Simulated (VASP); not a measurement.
Consider the following.

```
Ni3Si
1.0
    4.95801     0.00000     0.00000
   -2.47901     4.29377     0.00000
    0.00000     0.00000    29.15095
Si Ni
7 21
Cartesian
 -2.47901   4.29377   8.52822
  0.00000   2.86251  10.50614
  2.47901   1.43125  12.55121
 -2.47901   4.29377  14.57547
  0.00000   2.86251  16.59974
  2.47901   1.43125  18.64481
 -2.47901   4.29377  20.62273
  1.22741   2.15386   8.51379
  0.00000   4.27980   8.51379
 -1.22741   2.15386   8.51379
  3.71499   0.71766  10.52372
  2.47900   2.85845  10.52372
  1.24302   0.71766  10.52372
 -1.23799   3.57726  12.54547
  0.00000   1.43300  12.54547
  1.23800   3.57726  12.54547
  1.23950   2.14688  14.57547
  0.00000   4.29377  14.57547
 -1.23950   2.14688  14.57547
  3.71700   0.71650  16.60548
  2.47900   2.86077  16.60548
  1.24101   0.71650  16.60548
 -1.23599   3.57611  18.62723
  0.00000   1.43531  18.62723
  1.23599   3.57611  18.62723
  1.25159   2.13990  20.63716
  2.47901   0.01396  20.63716
  3.70642   2.13990  20.63716
```

Calculation: PBE GGA, VASP's PBE PAW potentials (set 64) (plane waves; VASP). Settings: PREC = Normal, LREAL = Auto, 400 eV cut-off, 7×7×1 Γ-centred mesh, first-order Methfessel-Paxton smearing of 0.10 eV, potentials Si Ni.

Question: Estimate the energy per atom (σ→0), band gap (on the k-mesh) with the smallest direct gap where there is one.

Answer: 
band gap (on the k-mesh): none (metal, semimetal or under 0.01 eV)
energy per atom (σ→0): -5.739 eV/atom

Total energies compare only between runs with the same potentials, cut-off and functional.

The cell is a thin slab with vacuum, built from Ni3Si (L1_2): (111) face. The run is not spin-polarised, so no magnetic state was tried.
